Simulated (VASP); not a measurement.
Level of theory: PBE GGA, VASP's PBE PAW potentials (set 64) (plane waves; VASP 6.6.1).

The input files of a VASP run:

**INCAR**
```
SYSTEM = PtS2
PREC = Accurate; ENCUT = 300; LREAL = .FALSE.
LASPH = .TRUE.
EDIFF = 1E-6; NELM = 100; ALGO = Normal
LMAXMIX = 6
ISMEAR = -1; SIGMA = 0.01
GGA = PE
IBRION = 2; NSW = 50; ISIF = 2
EDIFFG = -0.1
LWAVE = .FALSE.; LCHARG = .FALSE.
```

### POSCAR
```
PtS2
1.0
  3.4745710000   0.0000000000   0.0000000000
 -1.7372860000   3.0090670000   0.0000000000
  0.0000000000   0.0000000000   5.4800910000
Pt S
1 2
Cartesian
  0.0382671897  -0.0121837123   0.0061979829
  1.7291722097   1.0051367044   4.2874861961
 -0.0301526621   2.0161109988   1.1864068210
```

**KPOINTS**
```
K-points
0
G
  7 7 4
```

POTCAR, in this order: Pt S (PBE.64 set). Program: vasp_std.

Output

### OUTCAR
```
 ion  position               nearest neighbor table
   1  0.009  0.996  0.001-   3 2.27   2 2.31   2 2.33   3 2.35   3 2.37   2 2.38
   2  0.665  0.334  0.782-   1 2.31   1 2.33   1 2.38
   3  0.326  0.670  0.216-   1 2.27   1 2.35   1 2.37
  LATTYP: Found a hexagonal cell.
 ALAT       =     3.4745710000
 C/A-ratio  =     1.5771993147
 Subroutine PRICEL returns:
 Original cell was already a primitive cell.
 Subroutine GETGRP returns: Found  1 space group operations
The static configuration has the point symmetry C_1 .
The dynamic configuration has the point symmetry C_1 .
 Subroutine INISYM returns: Found  1 space group operations
 Subroutine IBZKPT returns following result:
 Found     99 irreducible k-points:

 Following reciprocal coordinates:
            Coordinates               Weight
  0.000000  0.000000  0.000000      1.000000
  0.142857 -0.000000  0.000000      2.000000
  0.000000  0.142857  0.000000      2.000000
 -0.142857  0.142857  0.000000      2.000000
  0.285714 -0.000000  0.000000      2.000000
  0.000000  0.285714  0.000000      2.000000
 -0.285714  0.285714  0.000000      2.000000
  0.428571  0.000000  0.000000      2.000000
  0.000000  0.428571  0.000000      2.000000
 -0.428571  0.428571  0.000000      2.000000
  0.142857  0.142857  0.000000      2.000000
 -0.142857  0.285714  0.000000      2.000000
 -0.285714  0.142857  0.000000      2.000000
  0.285714  0.142857  0.000000      2.000000
 -0.142857  0.428571  0.000000      2.000000
 -0.428571  0.285714  0.000000      2.000000
 -0.285714  0.428571  0.000000      2.000000
  0.142857  0.285714  0.000000      2.000000
  0.428571 -0.142857  0.000000      2.000000
  0.428571  0.142857  0.000000      2.000000
 -0.142857 -0.428571  0.000000      2.000000
  0.428571  0.428571  0.000000      2.000000
  0.285714  0.285714  0.000000      2.000000
 -0.285714 -0.428571  0.000000      2.000000
  0.428571  0.285714  0.000000      2.000000
  0.000000  0.000000  0.250000      2.000000
  0.142857 -0.000000  0.250000      2.000000
  0.000000  0.142857  0.250000      2.000000
 -0.142857  0.142857  0.250000      2.000000
 -0.142857  0.000000  0.250000      2.000000
  0.000000 -0.142857  0.250000      2.000000
  0.142857 -0.142857  0.250000      2.000000
  0.285714 -0.000000  0.250000      2.000000
  0.000000  0.285714  0.250000      2.000000
 -0.285714  0.285714  0.250000      2.000000
 -0.285714  0.000000  0.250000      2.000000
  0.000000 -0.285714  0.250000      2.000000
  0.285714 -0.285714  0.250000      2.000000
  0.428571  0.000000  0.250000      2.000000
  0.000000  0.428571  0.250000      2.000000
   k-points           NKPTS =     99   k-points in BZ     NKDIM =     99   number of bands    NBANDS=     15
   number of dos      NEDOS =    301   number of ions     NIONS =      3
   total plane-waves  NPLWV =  12800
   dimension x,y,z NGX =    20 NGY =   20 NGZ =   32
   dimension x,y,z NGXF=    40 NGYF=   40 NGZF=   64
   ions per type =               1   2
   PREC   = accura    normal or accurate (medium, high low for compatibility)
   ISTART =      0    job   : 0-new  1-cont  2-samecut
   ICHARG =      2    charge: 1-file 2-atom 10-const
   ISPIN  =      1    spin polarized calculation?
   LNONCOLLINEAR =      F non collinear calculations
   LSORBIT =      F    spin-orbit coupling
   INIWAV =      1    electr: 0-lowe 1-rand  2-diag
   ENCUT  =  300.0 eV  22.05 Ry    4.70 a.u.   4.91  4.91  7.74*2*pi/ulx,y,z
   NELM   =    100;   NELMIN=  2; NELMDL= -5     # of ELM steps
   EDIFF  = 0.1E-05   stopping-criterion for ELM
   LREAL  =      F    real-space projection
...
```

File OSZICAR:
```
       N       E                     dE             d eps       ncg     rms          rms(c)
DAV:   1     0.799589057873E+02    0.79959E+02   -0.77906E+03  3202   0.819E+02
DAV:   2    -0.133941173934E+02   -0.93353E+02   -0.91210E+02  3810   0.198E+02
DAV:   3    -0.165622829529E+02   -0.31682E+01   -0.31584E+01  3796   0.412E+01
DAV:   4    -0.165963550059E+02   -0.34072E-01   -0.34066E-01  3945   0.451E+00
DAV:   5    -0.165970525284E+02   -0.69752E-03   -0.69749E-03  3950   0.601E-01    0.214E+01
DAV:   6    -0.153931089399E+02    0.12039E+01   -0.75248E+00  3040   0.287E+01    0.133E+01
DAV:   7    -0.152347378101E+02    0.15837E+00   -0.12602E+00  3089   0.124E+01    0.646E+00
DAV:   8    -0.152122572832E+02    0.22481E-01   -0.64395E-02  3915   0.211E+00    0.118E+00
DAV:   9    -0.152080904679E+02    0.41668E-02   -0.15300E-02  3726   0.140E+00    0.189E-01
DAV:  10    -0.152083770393E+02   -0.28657E-03   -0.15549E-03  3971   0.304E-01    0.121E-01
DAV:  11    -0.152084233373E+02   -0.46298E-04   -0.77863E-05  3929   0.646E-02    0.397E-02
DAV:  12    -0.152084281265E+02   -0.47892E-05   -0.26722E-05  3803   0.506E-02    0.138E-02
DAV:  13    -0.152084288214E+02   -0.69490E-06   -0.27507E-06  3458   0.179E-02
   1 F= -.15208429E+02 E0= -.15208429E+02  d E =-.152084E+02
       N       E                     dE             d eps       ncg     rms          rms(c)
DAV:   1    -0.152575676449E+02   -0.49140E-01   -0.36232E+01  2970   0.370E+01    0.291E+00
DAV:   2    -0.153387967568E+02   -0.81229E-01   -0.92654E-01  4104   0.703E+00    0.129E+00
DAV:   3    -0.153345542684E+02    0.42425E-02   -0.16186E-02  3754   0.116E+00    0.820E-01
DAV:   4    -0.153335922120E+02    0.96206E-03   -0.70484E-03  3978   0.657E-01    0.269E-01
DAV:   5    -0.153335875974E+02    0.46147E-05   -0.92091E-04  3789   0.300E-01    0.826E-02
DAV:   6    -0.153335498959E+02    0.37702E-04   -0.14184E-04  3929   0.866E-02    0.589E-02
DAV:   7    -0.153335443668E+02    0.55290E-05   -0.27867E-05  3985   0.355E-02    0.220E-02
DAV:   8    -0.153335441715E+02    0.19539E-06   -0.36694E-06  3838   0.133E-02
   2 F= -.15333544E+02 E0= -.15333544E+02  d E =-.125115E+00
       N       E                     dE             d eps       ncg     rms          rms(c)
DAV:   1    -0.153346453365E+02   -0.11010E-02   -0.54963E-01  2970   0.451E+00    0.445E-01
DAV:   2    -0.153358564901E+02   -0.12112E-02   -0.13654E-02  4076   0.859E-01    0.147E-01
DAV:   3    -0.153357983511E+02    0.58139E-04   -0.22924E-04  3768   0.134E-01    0.101E-01
DAV:   4    -0.153357828287E+02    0.15522E-04   -0.93696E-05  4069   0.733E-02    0.312E-02
DAV:   5    -0.153357836223E+02   -0.79357E-06   -0.15592E-05  3670   0.369E-02    0.783E-03
DAV:   6    -0.153357833949E+02    0.22737E-06   -0.18405E-06  2570   0.106E-02
   3 F= -.15335783E+02 E0= -.15335783E+02  d E =-.127355E+00
       N       E                     dE             d eps       ncg     rms          rms(c)
DAV:   1    -0.153471760866E+02   -0.11392E-01   -0.35354E+00  2970   0.115E+01    0.127E+00
DAV:   2    -0.153565678934E+02   -0.93918E-02   -0.11186E-01  4118   0.237E+00    0.483E-01
DAV:   3    -0.153561346601E+02    0.43323E-03   -0.20915E-03  3719   0.437E-01    0.314E-01
DAV:   4    -0.153560553658E+02    0.79294E-04   -0.63176E-04  4076   0.220E-01    0.114E-01
DAV:   5    -0.153560474514E+02    0.79144E-05   -0.14243E-04  3684   0.115E-01    0.253E-02
DAV:   6    -0.153560424030E+02    0.50484E-05   -0.23123E-05  3740   0.347E-02    0.225E-02
DAV:   7    -0.153560419154E+02    0.48758E-06   -0.24451E-06  3090   0.112E-02
   4 F= -.15356042E+02 E0= -.15356042E+02  d E =-.202585E-01
```

File OUTCAR:
```
------------------------ aborting loop because EDIFF is reached ----------------------------------------
  FORCE on cell =-STRESS in cart. coord.  units (eV):
  Direction    XX          YY          ZZ          XY          YZ          ZX
  --------------------------------------------------------------------------------------
  Total        2.5816043      2.6036565      0.5930920     -0.0002589      0.0196319      0.0005836
  in kB       72.1903979     72.8070527     16.5848621     -0.0072391      0.5489752      0.0163194
  external PRESSURE =      53.8607709 kB  Pullay stress =       0.0000000 kB
  volume of cell :       57.30
      direct lattice vectors                 reciprocal lattice vectors
     3.474571000  0.000000000  0.000000000     0.287805315  0.166164510  0.000000000
    -1.737286000  3.009067000  0.000000000     0.000000000  0.332328925  0.000000000
     0.000000000  0.000000000  5.480091000     0.000000000  0.000000000  0.182478722
 POSITION                                       TOTAL-FORCE (eV/Angst)
 -----------------------------------------------------------------------------------
      3.47338      0.00006      0.00019         0.032413     -0.001398     -0.005498
      1.73791      1.00376      4.20753        -0.016469     -0.007331     -0.026244
      0.00057      2.00524      1.27236        -0.015944      0.008729      0.031742
 -----------------------------------------------------------------------------------
    total drift:                               -0.001119      0.000442     -0.000389
  FREE ENERGIE OF THE ION-ELECTRON SYSTEM (eV)
  ---------------------------------------------------
  free  energy   TOTEN  =       -15.3560419154 eV

  energy  without entropy=      -15.3560419154  energy(sigma->0) =      -15.35604192

 reached required accuracy - stopping structural energy minimisation
```
(Selected blocks of OUTCAR.)

### CONTCAR
```
PtS2
   1.00000000000000
     3.4745710000000001    0.0000000000000000    0.0000000000000000
    -1.7372860000000001    3.0090669999999999    0.0000000000000000
     0.0000000000000000    0.0000000000000000    5.4800909999999998
  Pt              S
     1     2
Direct
     0.9996662215008659    0.0000201318676382    0.0000350682511545
     0.6669703688242916    0.3335797740428874    0.7677854308741793
     0.3333634096748353    0.6663990940894698    0.2321795008746662
```

At this cut-off the stress carries a Pulay error, which pulls relaxed volumes low.

The structure comes from a computed database's PtS2 entry; how it stands against other phases isn't given here. In the starting cell atoms are displaced from their ideal sites. This run relaxes the ions in a fixed cell. The run is one of a series of settings (EDIFFG = -0.1, IBRION = 2, NSW = 50 against the base run), some of them coarse on purpose.
